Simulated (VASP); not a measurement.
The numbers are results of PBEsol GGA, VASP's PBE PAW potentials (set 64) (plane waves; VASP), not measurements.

VASP ran on this input.

**INCAR**
```
SYSTEM = ZrN
PREC = Accurate
ENCUT = 400
EDIFF = 1E-6
NELM = 100
ALGO = Normal
LREAL = .FALSE.
LASPH = .TRUE.
ISMEAR = -1
SIGMA = 0.05
GGA = PS
LMAXMIX = 4
LWAVE = .FALSE.
LCHARG = .FALSE.
ISIF = 2
```

File POSCAR:
```
ZrN
1
    0.0000000000     2.3399210000     2.3399210000
    2.3399210000     0.0000000000     2.3399210000
    2.3399210000     2.3399210000     0.0000000000
Zr N
1 1
Direct
  0.5000000000   0.5000000000   0.5000000000
  0.0000000000   0.0000000000   0.0000000000
```

File KPOINTS:
```
Automatic mesh
0
Gamma
8 8 8
0 0 0
```

POTCAR, in this order: Zr_sv N (PBE.64 set). Program: vasp_std.

Output

**OSZICAR**
```
       N       E                     dE             d eps       ncg     rms          rms(c)
DAV:   1     0.900387062518E+02    0.90039E+02   -0.79075E+03   704   0.112E+03
DAV:   2    -0.177979727418E+02   -0.10784E+03   -0.10192E+03   860   0.313E+02
DAV:   3    -0.245504405209E+02   -0.67525E+01   -0.66878E+01  1168   0.670E+01
DAV:   4    -0.246577204979E+02   -0.10728E+00   -0.10724E+00   828   0.681E+00
DAV:   5    -0.246590879361E+02   -0.13674E-02   -0.13674E-02  1004   0.687E-01    0.200E+01
DAV:   6    -0.215835054158E+02    0.30756E+01   -0.16731E+01   828   0.309E+01    0.874E+00
DAV:   7    -0.214575050005E+02    0.12600E+00   -0.11461E+00   880   0.811E+00    0.564E+00
DAV:   8    -0.214248588713E+02    0.32646E-01   -0.22683E-01   808   0.416E+00    0.814E-01
DAV:   9    -0.214215133292E+02    0.33455E-02   -0.42829E-02   880   0.139E+00    0.437E-01
DAV:  10    -0.214209603331E+02    0.55300E-03   -0.48318E-03   804   0.721E-01    0.170E-01
DAV:  11    -0.214209327078E+02    0.27625E-04   -0.27519E-04   764   0.194E-01    0.335E-02
DAV:  12    -0.214209295413E+02    0.31665E-05   -0.84698E-06  1040   0.266E-02    0.107E-02
DAV:  13    -0.214209295527E+02   -0.11453E-07   -0.81373E-07   488   0.995E-03
   1 F= -.21420930E+02 E0= -.21415769E+02  d E =-.103214E-01
```

File OUTCAR:
```
------------------------ aborting loop because EDIFF is reached ----------------------------------------
  FORCE on cell =-STRESS in cart. coord.  units (eV):
  Direction    XX          YY          ZZ          XY          YZ          ZX
  --------------------------------------------------------------------------------------
  Total       -3.3412824     -3.3412824     -3.3412824      0.0000000      0.0000000      0.0000000
  in kB     -208.9248888   -208.9248888   -208.9248888      0.0000000      0.0000000      0.0000000
  external PRESSURE =    -208.9248888 kB  Pullay stress =       0.0000000 kB
  volume of cell :       25.62
      direct lattice vectors                 reciprocal lattice vectors
     0.000000000  2.339921000  2.339921000    -0.213682428  0.213682428  0.213682428
     2.339921000  0.000000000  2.339921000     0.213682428 -0.213682428  0.213682428
     2.339921000  2.339921000  0.000000000     0.213682428  0.213682428 -0.213682428
  FREE ENERGIE OF THE ION-ELECTRON SYSTEM (eV)
  ---------------------------------------------------
  free  energy   TOTEN  =       -21.4209295527 eV

  energy  without entropy=      -21.4106081479  energy(sigma->0) =      -21.41576885
```
(Selected blocks of OUTCAR.)

At this cut-off the stress carries a Pulay error, which pulls relaxed volumes low.

The structure comes from a computed database's ZrN entry; how it stands against other phases isn't given here. The cell was not relaxed at this level. The run is one of a series of settings (GGA = PS against the base run), some of them coarse on purpose. The electron count is odd and the run is not spin-polarised, which forces a metal.
